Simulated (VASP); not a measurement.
Data:

```yaml
crystal:
  lattice:
    - [0.00000, 1.94998, 1.94998]
    - [1.94998, 0.00000, 1.94998]
    - [1.94998, 1.94998, 0.00000]
  atoms:
    - { symbol: Al, position: [0.00000, 0.00000, 0.00000] }
```

The numbers are results of PBE GGA with D4 dispersion, VASP's PBE PAW potentials (set 64) (plane waves; VASP), not measurements. Numerical set-up: 520 eV cut-off, 16×16×16 Γ-centred mesh, first-order Methfessel-Paxton smearing of 0.10 eV, potentials Al.

Task: The job: Al (fcc), 1 atom, PBE-D4, static run, 520 eV, 16×16×16 Γ-centred mesh. Roughly how much core time does it take on a busy server core?

Result: About 20 core-seconds (one run on a shared machine, a rough figure). It had 145 irreducible k-points, 5 bands, up to 415 plane waves and 11 electronic steps.

The compound is Al in the fcc structure. This cell is one point of a volume scan, at 0.94 of the reference volume.
